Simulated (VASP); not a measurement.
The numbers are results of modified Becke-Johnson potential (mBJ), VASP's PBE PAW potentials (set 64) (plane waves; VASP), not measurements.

The input files of a VASP run:

### INCAR
```
EDIFF = 1E-6   ! SCF stop (eV)
LMAXMIX = 4
SIGMA = 0.05   ! width (eV)
METAGGA = MBJ
ISIF = 0
ALGO = Normal
LASPH = .TRUE.   ! aspherical one-centre terms
LREAL = .FALSE.   ! projection in real space or not
NELM = 200   ! most electronic steps
ENCUT = 400
LMIXTAU = .TRUE.
LWAVE = .FALSE.
SYSTEM = Sn5Ge3
LCHARG = .FALSE.
PREC = Accurate
ISMEAR = 0   ! Gaussian
```

**KPOINTS**
```
Automatic mesh
0
Gamma
4 4 4
0 0 0
```

### POSCAR
```
Sn5Ge3
1
    6.3152612881    -0.0091726134     0.0000000000
   -0.0091726134     6.3152612881     0.0000000000
    0.0000000000     0.0000000000     6.3475385594
Sn Ge
5 3
Direct
  0.0000000000   0.0000000000   0.9831526080
  0.2412278161   0.2587721839   0.2591284717
  0.5000000000   0.5000000000   0.9831526080
  0.7587721839   0.7412278161   0.2591284717
  0.5000000000   0.0000000000   0.5155147278
  0.7587426332   0.2587426332   0.7418913292
  0.0000000000   0.5000000000   0.5161404543
  0.2412573668   0.7412573668   0.7418913292
```

POTCAR, in this order: Sn_d Ge_d (PBE.64 set). Program: vasp_std. Read from the step before: WAVECAR.

The run wrote:

### OSZICAR
```
       N       E                     dE             d eps       ncg     rms          rms(c)
DAV:   1     0.179748285761E+04    0.17975E+04   -0.75825E+00  3237   0.171E+01    0.244E+00
DAV:   2     0.179718622106E+04   -0.29664E+00   -0.41151E+00  2837   0.104E+01    0.263E+00
DAV:   3     0.179766164328E+04    0.47542E+00   -0.36763E-01  3628   0.278E+00    0.231E+00
DAV:   4     0.179965660763E+04    0.19950E+01   -0.16966E+00  3062   0.686E+00    0.907E-01
DAV:   5     0.180005651517E+04    0.39991E+00   -0.56244E-01  3042   0.387E+00    0.531E-01
DAV:   6     0.180026679327E+04    0.21028E+00   -0.88390E-02  3055   0.106E+00    0.269E-01
DAV:   7     0.180029207651E+04    0.25283E-01   -0.13486E-02  2909   0.692E-01    0.217E-01
DAV:   8     0.180049142959E+04    0.19935E+00   -0.85865E-03  2928   0.495E-01    0.113E-01
DAV:   9     0.180049312077E+04    0.16912E-02   -0.31036E-03  3038   0.425E-01    0.648E-02
DAV:  10     0.180052175431E+04    0.28634E-01   -0.11107E-03  3161   0.206E-01    0.439E-02
DAV:  11     0.180052976026E+04    0.80060E-02   -0.33639E-04  3112   0.108E-01    0.312E-02
DAV:  12     0.180054795333E+04    0.18193E-01   -0.22530E-04  2943   0.647E-02    0.202E-02
DAV:  13     0.180054447134E+04   -0.34820E-02   -0.86928E-05  3059   0.490E-02    0.100E-02
DAV:  14     0.180054779318E+04    0.33218E-02   -0.44807E-05  2693   0.252E-02    0.616E-03
DAV:  15     0.180054647523E+04   -0.13180E-02   -0.72088E-06  2686   0.127E-02    0.451E-03
DAV:  16     0.180054648075E+04    0.55218E-05   -0.56875E-07  1753   0.509E-03    0.452E-03
DAV:  17     0.180054482473E+04   -0.16560E-02   -0.15472E-06  1970   0.100E-02    0.251E-03
DAV:  18     0.180054265076E+04   -0.21740E-02   -0.16924E-06  2076   0.588E-03    0.102E-03
DAV:  19     0.180054194938E+04   -0.70138E-03   -0.69371E-07  1664   0.628E-03    0.107E-03
DAV:  20     0.180054118875E+04   -0.76064E-03   -0.32329E-07  1527   0.293E-03    0.592E-04
DAV:  21     0.180054068044E+04   -0.50831E-03   -0.87349E-08  1524   0.190E-03    0.310E-04
DAV:  22     0.180054058098E+04   -0.99456E-04   -0.58096E-08  1518   0.168E-03    0.303E-04
DAV:  23     0.180054048100E+04   -0.99988E-04   -0.25851E-08  1524   0.134E-03    0.239E-04
DAV:  24     0.180054028966E+04   -0.19134E-03   -0.14046E-08  1521   0.903E-04    0.145E-04
DAV:  25     0.180054026466E+04   -0.24999E-04   -0.94924E-09  1515   0.682E-04    0.122E-04
DAV:  26     0.180054026356E+04   -0.10979E-05   -0.59406E-09  1515   0.447E-04    0.848E-05
DAV:  27     0.180054022911E+04   -0.34448E-04   -0.26948E-09  1509   0.388E-04    0.451E-05
DAV:  28     0.180054018702E+04   -0.42091E-04   -0.19111E-09  1506   0.272E-04    0.234E-05
DAV:  29     0.180054020279E+04    0.15774E-04   -0.12669E-09  1506   0.228E-04    0.209E-05
DAV:  30     0.180054020652E+04    0.37241E-05   -0.71479E-10  1506   0.170E-04    0.224E-05
DAV:  31     0.180054020174E+04   -0.47748E-05   -0.47224E-10  1503   0.150E-04    0.103E-05
DAV:  32     0.180054019785E+04   -0.38904E-05   -0.35090E-10  1491   0.111E-04    0.831E-06
DAV:  33     0.180054019723E+04   -0.62647E-06   -0.22969E-10  1488   0.101E-04
   1 F= 0.18005402E+04 E0= 0.18005407E+04  d E =-.100247E-02
```

### OUTCAR
```
------------------------ aborting loop because EDIFF is reached ----------------------------------------
  volume of cell :      253.16
      direct lattice vectors                 reciprocal lattice vectors
     6.315261288 -0.009172613  0.000000000     0.158346910  0.000229991  0.000000000
    -0.009172613  6.315261288  0.000000000     0.000229991  0.158346910  0.000000000
     0.000000000  0.000000000  6.347538559     0.000000000  0.000000000  0.157541382
 POSITION                                       TOTAL-FORCE (eV/Angst)
 -----------------------------------------------------------------------------------
      0.00000      0.00000      6.24060         0.000000      0.000000      0.404498
      1.52104      1.63200      1.64483         0.201692     -0.201692     -0.198377
      3.15304      3.15304      6.24060         0.000000      0.000000      0.404498
      4.78505      4.67409      1.64483        -0.201692      0.201692     -0.198377
      3.15763     -0.00459      3.27225         0.000000      0.000000     -0.450282
      4.78928      1.62707      4.70918        -0.239783     -0.239783      0.245058
     -0.00459      3.15763      3.27622         0.000000      0.000000     -0.452076
      1.51680      4.67902      4.70918         0.239783      0.239783      0.245058
 -----------------------------------------------------------------------------------
    total drift:                                0.000001      0.000001      0.035399
  FREE ENERGIE OF THE ION-ELECTRON SYSTEM (eV)
  ---------------------------------------------------
  free  energy   TOTEN  =      1800.5401972257 eV

  energy  without entropy=     1800.5411996954  energy(sigma->0) =     1800.54069846

     CMBJ =    1.0000

     CMBJA=   -0.0120

     CMBJB=    1.0230

     CMBJE=    0.5000

    CMBJ =    1.1985
```
(Selected blocks of OUTCAR.)

### OUTCAR
```
 val. band max:        4.8908457780   @ k =   0.0000   0.0000   0.0000

 cond. band min:       4.9170825684   @ k =   0.0000   0.0000   0.0000


 Fermi energy:         4.8995162352

 k-point     1 :       0.0000    0.0000    0.0000
  band No.  band energies     occupation
      1     -20.3098      2.00000
      2     -20.2936      2.00000
      3     -20.2643      2.00000
      4     -20.2382      2.00000
      5     -20.2382      2.00000
      6     -20.1758      2.00000
      7     -20.1746      2.00000
      8     -20.1709      2.00000
      9     -20.1702      2.00000
     10     -20.1481      2.00000
     11     -20.1474      2.00000
     12     -20.1401      2.00000
     13     -20.1354      2.00000
     14     -20.1319      2.00000
     15     -20.1183      2.00000
     16     -17.2088      2.00000
     17     -17.2062      2.00000
     18     -17.1412      2.00000
     19     -17.1405      2.00000
     20     -17.0990      2.00000
     21     -17.0971      2.00000
     22     -17.0664      2.00000
     23     -17.0453      2.00000
     24     -17.0230      2.00000
     25     -17.0205      2.00000
     26     -17.0074      2.00000
     27     -16.9944      2.00000
     28     -16.9740      2.00000
     29     -16.9700      2.00000
     30     -16.9572      2.00000
     31     -16.8956      2.00000
     32     -16.8808      2.00000
     33     -16.8752      2.00000
     34     -16.8739      2.00000
     35     -16.8510      2.00000
     36     -16.8479      2.00000
     37     -16.8250      2.00000
     38     -16.8082      2.00000
     39     -16.7698      2.00000
     40     -16.7666      2.00000
     41      -6.0139      2.00000
     42      -3.4732      2.00000
     43      -3.2400      2.00000
     44      -2.8637      2.00000
     45      -2.3607      2.00000
     46      -2.3588      2.00000
     47      -2.3014      2.00000
     48       2.2616      2.00000
     49       2.3647      2.00000
     50       2.4159      2.00000
     51       2.4798      2.00000
...
```

mBJ is a potential without an energy functional, so only the levels count. Unless said otherwise, spin-orbit coupling is left out, though it shifts the bands of the heavy elements here.

Sn5Ge3 here is a hypothetical ordered cell that stands for a Ge–Sn alloy on the diamond lattice, not a known compound. The cell's shape comes from a PBE relaxation.
